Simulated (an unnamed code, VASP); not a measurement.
# InGaAs2: VASP beside the unnamed code, part 2 of 2

Aim: how closely do two programs agree when they are given the same cell, functional and k mesh? The cell is generated by rule, not measured, and may not be a known phase. The cell is taken from a series of runs on this material, whose earlier steps may have relaxed, scaled, displaced or heated it; both programs get it as it stands.

VASP 6.6.1 and the unnamed code.

So far: Starting point; VASP: relaxation of cell and atoms, LDA, pair 1; the unnamed code: relaxation of cell and atoms, LDA, pair 1; Comparison.

The structure was built from a prototype and need not be the compound's stable phase.

## 5. The unnamed code: relaxation of cell and atoms, LDA, pair 2

Level of this step: the unnamed code beside VASP: Kohn-Sham DFT, plane waves, LDA (unnamed code).

The relaxed volume is the usual yardstick between codes: in a stiff, nearly cubic crystal its relative difference is about their pressure difference at one cell divided by the bulk modulus. This pair takes another cell of the material, with 8 atoms against 4 for the pair before.

The cell is taken from a series of runs on this material, whose earlier steps may have relaxed, scaled, displaced or heated it; both programs get it as it stands.

input.yaml reads:

```yaml
crystal:
  lattice:
    - [4.1038631828, 0.0, 0.0]
    - [0.0, 4.1038631828, 0.0]
    - [0.0, 0.0, 11.6900235201]
  atoms:
    - { symbol: In, position: [0.0, 0.0, -0.0089781341] }
    - { symbol: As, position: [0.5, 0.0, 0.125] }
    - { symbol: In, position: [0.5, 0.5, 0.2589781341] }
    - { symbol: As, position: [0.0, 0.5, 0.393997026] }
    - { symbol: Ga, position: [0.0, 0.0, 0.5089576526] }
    - { symbol: As, position: [0.5, 0.0, 0.625] }
    - { symbol: Ga, position: [0.5, 0.5, 0.7410423474] }
    - { symbol: As, position: [0.0, 0.5, 0.856002974] }
kpoints:
  mp_grid: { grid: [8, 8, 3] }
hamiltonian:
  xc: lda
  pseudopotentials: { kind: paw, paw: { folder: soft_1 }, xc_functional: pbe }
scf:
  occupations: { method: gaussian, width: 0.02 }
output:
  forces: true
  stress: true
  eigenvalues: true
relax:
  adjacent_minimum: "off"
  f_tol: 0.001
  max_steps: 60
  cell: { stress_tol: 0.01 }
```

Started as:

```
$ dft run input.yaml --threads 8 --pin off --max-ram 20480MiB --backend cpu --events-out ev --progress --plain --runs-dir out
```

Numbers of over 12 decimals in the logs are rounded to 6 here.

Output:

```text
[...]
Crystal: 8 atoms, lattice volume = 196.880 Å³
Basis set: ecut = 420 eV, 3871 PW (Γ)
Bands: 68, of which v1, the nominal top of the filled ones, is band 56 counted from 1 (55 counted from 0)
Symmetry: 8 space group operations
[...]
k-points: 30 of 192 (time reversal used)
[...]
- [4.103347, 0.0, 0]
    - [0.0, 4.103347, 0.0]
    - [0, 0.0, 11.689545]
  atoms:
    - { symbol: In, position: [0, 0.0, -0.00894685] }
    - { symbol: As, position: [0.5, 0.0, 0.125] }
    - { symbol: In, position: [0.5, 0.5, 0.258947] }
    - { symbol: As, position: [0, 0.5, 0.393954] }
    - { symbol: Ga, position: [0, 0.0, 0.508927] }
    - { symbol: As, position: [0.5, 0.0, 0.625] }
    - { symbol: Ga, position: [0.5, 0.5, 0.741073] }
    - { symbol: As, position: [0, 0.5, 0.856046] }
[key lines of the parts left out:]
SCF converged after 6 iterations
Free energy (F): -37425.049771 eV
Fermi energy:    7.807759 eV
P = ⅓ Tr σ = 0.0002 GPa (0.002 kbar)
```

The job ended after 30 s (8 threads of Arm Neoverse V1, shared host; peak memory 1 GiB).

## 6. VASP: relaxation of cell and atoms, LDA, pair 2

The same cell, functional (in two slightly different forms), mesh and smearing now go to VASP, with its own data sets.

INCAR reads:

```
SYSTEM = InGaAs2
PREC = Accurate
ENCUT = 500
EDIFF = 1E-07
NELM = 120
ISMEAR = 0
SIGMA = 0.02
LREAL = .FALSE.
ALGO = Normal
GGA = CA
NBANDS = 44
LORBIT = 11
LWAVE = .FALSE.
LCHARG = .FALSE.
ISIF = 3
IBRION = 2
NSW = 80
EDIFFG = -0.005
LASPH = .TRUE.
GGA_COMPAT = .FALSE.
NELMIN = 4
KPAR = 2
```

POSCAR reads:

```
InGaAs2
1.0
    4.1038630000      0.0000000000      0.0000000000
    0.0000000000      4.1038630000      0.0000000000
    0.0000000000      0.0000000000     11.6900240000
In As Ga
2 4 2
Direct
    0.0000000000      0.0000000000      0.9910218319
    0.5000001218      0.5000001218      0.2589780825
    0.5000001218      0.0000000000      0.1250000000
    0.0000000000      0.5000001218      0.3939970525
    0.5000001218      0.0000000000      0.6250000000
    0.0000000000      0.5000001218      0.8560029475
    0.0000000000      0.0000000000      0.5089576377
    0.5000001218      0.5000001218      0.7410422767
```

KPOINTS reads:

```
Automatic mesh
0
Gamma
8 8 3
0 0 0
```

Potentials, in the order of the species: In_d, As and Ga_d (LDA family, release 64).

Started as:

```
$ mpirun -np 2 vasp_std
```

Output:

```text
[banner, memory and clock lines left out]
running    2 mpi-ranks, on    1 nodes
[...]
LDA part: xc-table for (Slater(with rela. corr.)+CA(PZ))
 , standard interpolation
 POSCAR, INCAR and KPOINTS ok, starting setup
[...]
entering main loop
       N       E                     dE             d eps       ncg     rms          rms(c)
DAV:   1     0.674680148033E+03    0.67468E+03   -0.31728E+04  2696   0.202E+03
DAV:   2     0.738884077096E+02   -0.60079E+03   -0.58542E+03  2748   0.540E+02
DAV:   3    -0.312127608746E+02   -0.10510E+03   -0.10159E+03  3028   0.203E+02
DAV:   4    -0.380621642511E+02   -0.68494E+01   -0.68057E+01  3384   0.498E+01
[...]
DAV:  13    -0.371754176866E+02   -0.44706E-06   -0.16399E-05  4084   0.273E-02    0.252E-02
DAV:  14    -0.371754172568E+02    0.42976E-06   -0.32059E-06  3260   0.119E-02    0.746E-03
DAV:  15    -0.371754172932E+02   -0.36385E-07   -0.41035E-07  2632   0.362E-03
   1 F= -.37175417E+02 E0= -.37175358E+02  d E =-.371754E+02
[... from here on, the cycles between the ionic steps are left out ...]
   2 F= -.37175734E+02 E0= -.37175675E+02  d E =-.316813E-03
   3 F= -.37175832E+02 E0= -.37175773E+02  d E =-.414667E-03
   4 F= -.37175832E+02 E0= -.37175773E+02  d E =-.414475E-03
   5 F= -.37175836E+02 E0= -.37175778E+02  d E =-.460985E-05
 trial-energy change:   -0.000005  1 .order   -0.000005   -0.000005   -0.000004
 step:   3.3775(harm=  3.3775)  dis= 0.00112  next Energy=   -37.175841 (dE=-0.965E-05)
 reached required accuracy - stopping structural energy minimisation
```

OUTCAR, selected parts (step 6):

```text
  Total        0.0032909      0.0032909      0.0017931      0.0000000      0.0000000      0.0000000
  in kB        0.0266976      0.0266976      0.0145467      0.0000000      0.0000000      0.0000000
  external PRESSURE =       0.0226473 kB  Pullay stress =       0.0000000 kB

 POSITION                                       TOTAL-FORCE (eV/Angst)
 -----------------------------------------------------------------------------------
      0.00000      0.00000     11.59739         0.000000      0.000000      0.002248
      2.05406      2.05406      3.03046         0.000000      0.000000     -0.002248
      2.05406      0.00000      1.46279         0.000000      0.000000     -0.000000
      0.00000      2.05406      4.61019         0.000000      0.000000     -0.004714
      2.05406      0.00000      7.31393         0.000000      0.000000     -0.000000
      0.00000      2.05406     10.01766         0.000000      0.000000      0.004714
      0.00000      0.00000      5.95580         0.000000      0.000000     -0.002203
      2.05406      2.05406      8.67205         0.000000      0.000000      0.002203
 -----------------------------------------------------------------------------------
    total drift:                               -0.000558     -0.000557      0.000480

  FREE ENERGIE OF THE ION-ELECTRON SYSTEM (eV)
  ---------------------------------------------------
  free  energy   TOTEN  =       -37.1758363780 eV

  energy  without entropy=      -37.1757187795  energy(sigma->0) =      -37.17577758

[... 1 part as in an earlier step ...]

[... 3 further parts left out ...]
[key lines of the parts left out:]
E-fermi :   4.3276
```

## 7. Comparison

What differs besides the data sets and the points named for the pairs above, as far as they apply: the data sets hold 112 valence electrons in the unnamed code (on its PAW soft_1 files) and 72 in VASP. Total energies have different zeros and are not compared.

Compared:

| quantity | unnamed code | VASP | difference |
| --- | --- | --- | --- |
| volume (Å³) | 196.82 | 197.49 | -0.34 % |
| edge a after relaxation, in the typed setting (Å) | 4.103 | 4.108 | -0.12 % |
| edge c after relaxation, in the typed setting (Å) | 11.690 | 11.702 | -0.11 % |

## 8. Results

```json
{
  "difference in volume (relaxation of cell and atoms, LDA, pair 1)": "-0.33 %",
  "difference in volume (relaxation of cell and atoms, LDA, pair 2)": "-0.34 %"
}
```

**Reading.** The difference in volume is -0.34 % (relaxation of cell and atoms, LDA, pair 2), within the 1.2 % picked in this series as the mark of a large difference, as far as the stopping tolerances let one tell. The data sets hold unlike numbers of valence electrons (56 in the unnamed code and 36 in VASP and 112 in the unnamed code and 72 in VASP), so part of the differences may come from the potentials. Such differences can come from data sets, numerical settings and the points named under the comparisons, not from the functional's error against experiment.

[Lines on the potential files, build, host, timing and source positions are cut from VASP's logs without a mark.]

[Logs are printed without paths, hosts, clocks, repeated set-up lines and the standing remarks that a program may print on its own settings, such as how far it seeks lower states.]

[Hosts, paths, dates, database ids (printed as entryN), source tags and the programs' standing remarks are cut or masked in the printed files.]

[VASP runs that did not converge can be left out without a line of their own.]
